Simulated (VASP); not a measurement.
All values below come from PBE GGA, VASP's PBE PAW potentials (set 64) (plane waves; VASP).

VASP ran on this input.

### POSCAR
```
IrO2(110) slab
1.0
  3.1867902442   0.0000000000   0.0000000000
  0.0000000000   6.4246244315   0.0000000000
  0.0000000000   0.0000000000  24.7799222320
O Ir
12 6
Direct
  0.0000000000   0.5000000000   0.3214752475
  0.0000000000   0.0000000000   0.4502702592
  0.5000000000   0.8101372027   0.3664695094
  0.5000000000   0.1898627973   0.3664695094
  0.0000000000   0.5000000000   0.4196445990
  1.0000000000   0.5000000000   0.5803554010
  0.5000000000   0.3082229585   0.5000000000
  0.5000000000   0.6917770415   0.5000000000
  0.0000000000   0.0000000000   0.5497297408
  0.5000000000   0.8101372027   0.6335304906
  0.5000000000   0.1898627973   0.6335304906
  0.0000000000   0.5000000000   0.6785247525
  0.0000000000   0.0000000000   0.3715759481
  0.5000000000   0.5000000000   0.3688580370
  0.0000000000   0.5000000000   0.5000000000
  0.5000000000   0.0000000000   0.5000000000
  0.0000000000   0.0000000000   0.6284240519
  0.5000000000   0.5000000000   0.6311419630
```

**INCAR**
```
SYSTEM=IrO2(110) slab
PREC=Normal; ENCUT=450; LREAL=Auto
LASPH=.True.
EDIFF=1E-6; NELM=100; NELMIN=4
ALGO=Normal; LMAXMIX=6
ISMEAR=1; SIGMA=0.1
GGA=PE
LWAVE=.False.; LCHARG=.False.; LORBIT=11
LVHAR=.True.
DIPOL=0.5 0.5 0.5
LDIPOL=.True.; IDIPOL=3
```

### KPOINTS
```
K-points
0
Gamma
9 5 1
```

POTCAR, in this order: O Ir (PBE.64 set). Program: vasp_std. Read from the step before: WAVECAR.

Output

**OUTCAR**
```
 ion  position               nearest neighbor table
   1  0.000  0.500  0.321-  14 1.98  14 1.98
   2  0.000  0.000  0.450-  13 1.95  16 2.01  16 2.01
   3  0.500  0.810  0.366-  14 1.99  13 2.01  13 2.01
   4  0.500  0.190  0.366-  14 1.99  13 2.01  13 2.01
   5  0.000  0.500  0.420-  15 1.99  14 2.03  14 2.03
   6  0.000  0.500  0.580-  15 1.99  18 2.03  18 2.03
   7  0.500  0.308  0.500-  16 1.98  15 2.01  15 2.01
   8  0.500  0.692  0.500-  16 1.98  15 2.01  15 2.01
   9  0.000  0.000  0.550-  17 1.95  16 2.01  16 2.01
  10  0.500  0.810  0.634-  18 1.99  17 2.01  17 2.01
  11  0.500  0.190  0.634-  18 1.99  17 2.01  17 2.01
  12  0.000  0.500  0.679-  18 1.98  18 1.98
  13  0.000  0.000  0.372-   2 1.95   3 2.01   4 2.01   3 2.01   4 2.01
  14  0.500  0.500  0.369-   1 1.98   1 1.98   4 1.99   3 1.99   5 2.03   5 2.03
  15  0.000  0.500  0.500-   5 1.99   6 1.99   7 2.01   8 2.01   7 2.01   8 2.01
  16  0.500  0.000  0.500-   7 1.98   8 1.98   2 2.01   9 2.01   2 2.01   9 2.01
  17  0.000  0.000  0.628-   9 1.95  10 2.01  11 2.01  10 2.01  11 2.01
  18  0.500  0.500  0.631-  12 1.98  12 1.98  10 1.99  11 1.99   6 2.03   6 2.03
  LATTYP: Found a simple orthorhombic cell.
 ALAT       =     3.1867902442
 B/A-ratio  =     2.0160173526
 C/A-ratio  =     7.7758246804
 Subroutine PRICEL returns:
 Original cell was already a primitive cell.
...
```

### OSZICAR
```
       N       E                     dE             d eps       ncg     rms          rms(c)
DAV:   1    -0.123152935173E+03   -0.12315E+03   -0.41555E-04  3838   0.109E-01    0.176E-01
DAV:   2    -0.123155556074E+03   -0.26209E-02   -0.78141E-03  3988   0.518E-01    0.726E-01
DAV:   3    -0.123152662060E+03    0.28940E-02   -0.40208E-03  3982   0.405E-01    0.980E-02
DAV:   4    -0.123152742294E+03   -0.80233E-04   -0.19073E-04  3324   0.659E-02    0.346E-02
DAV:   5    -0.123152753092E+03   -0.10799E-04   -0.12596E-05  3044   0.201E-02    0.202E-02
DAV:   6    -0.123152753255E+03   -0.16333E-06   -0.17042E-06  1620   0.102E-02
   1 F= -.12315275E+03 E0= -.12314851E+03  d E =-.127397E-01
```

File OUTCAR:
```
------------------------ aborting loop because EDIFF is reached ----------------------------------------
  FORCE on cell =-STRESS in cart. coord.  units (eV):
  Direction    XX          YY          ZZ          XY          YZ          ZX
  --------------------------------------------------------------------------------------
  Total       -5.5614663     -4.7875187     -1.5027331      0.0000000      0.0000000      0.0000000
  in kB      -17.5630010    -15.1188900     -4.7456017      0.0000000      0.0000000      0.0000000
  external PRESSURE =     -12.4758309 kB  Pullay stress =       0.0000000 kB
  volume of cell :      507.34
      direct lattice vectors                 reciprocal lattice vectors
     3.186790244  0.000000000  0.000000000     0.313795363  0.000000000  0.000000000
     0.000000000  6.424624431  0.000000000     0.000000000  0.155651122  0.000000000
     0.000000000  0.000000000 24.779922232     0.000000000  0.000000000  0.040355252
 POSITION                                       TOTAL-FORCE (eV/Angst)
 -----------------------------------------------------------------------------------
      0.00000      3.21231      7.96613         0.000000     -0.000000     -0.053314
      0.00000      0.00000     11.15766         0.000000     -0.000000     -0.030521
      1.59340      5.20483      9.08109         0.000000     -0.002467     -0.004237
      1.59340      1.21980      9.08109         0.000000      0.002467     -0.004237
      0.00000      3.21231     10.39876        -0.000000      0.000000     -0.001156
      0.00000      3.21231     14.38116         0.000000      0.000000      0.001156
      1.59340      1.98022     12.38996         0.000000      0.019640      0.000000
      1.59340      4.44441     12.38996         0.000000     -0.019640      0.000000
      0.00000      0.00000     13.62226         0.000000      0.000000      0.030521
      1.59340      5.20483     15.69884         0.000000     -0.002467      0.004237
      1.59340      1.21980     15.69884         0.000000      0.002467      0.004237
      0.00000      3.21231     16.81379         0.000000      0.000000      0.053314
      0.00000      0.00000      9.20762         0.000000      0.000000      0.024122
      1.59340      3.21231      9.14027         0.000000      0.000000     -0.042885
      0.00000      3.21231     12.38996         0.000000      0.000000      0.000000
      1.59340      0.00000     12.38996         0.000000      0.000000      0.000000
      0.00000      0.00000     15.57230        -0.000000     -0.000000     -0.024122
      1.59340      3.21231     15.63965         0.000000      0.000000      0.042885
 -----------------------------------------------------------------------------------
    total drift:                                0.000000      0.000000      0.000000
  FREE ENERGIE OF THE ION-ELECTRON SYSTEM (eV)
  ---------------------------------------------------
  free  energy   TOTEN  =      -123.1527532555 eV

  energy  without entropy=     -123.1400135180  energy(sigma->0) =     -123.14850668

 total charge

# of ion       s       p       d       tot
------------------------------------------
    1        1.594   3.321   0.000   4.915
    2        1.571   3.418   0.000   4.989
    3        1.566   3.425   0.000   4.991
    4        1.566   3.425   0.000   4.991
    5        1.568   3.432   0.000   5.000
    6        1.568   3.432   0.000   5.000
    7        1.564   3.438   0.000   5.002
    8        1.564   3.438   0.000   5.002
    9        1.571   3.418   0.000   4.989
   10        1.566   3.425   0.000   4.991
   11        1.566   3.425   0.000   4.991
   12        1.594   3.321   0.000   4.915
   13        0.575   0.661   6.910   8.147
   14        0.628   0.811   6.768   8.206
   15        0.606   0.785   6.819   8.209
   16        0.591   0.772   6.891   8.254
   17        0.575   0.661   6.910   8.147
   18        0.628   0.811   6.768   8.206
--------------------------------------------------
tot         22.460  45.419  41.066 108.945
```
(Selected blocks of OUTCAR.)

The run did not end as a converged relaxation.  At this cut-off the stress carries a Pulay error, which pulls relaxed volumes low.

The cell is a thin slab with vacuum, built from IrO2 (rutile): (110) face.
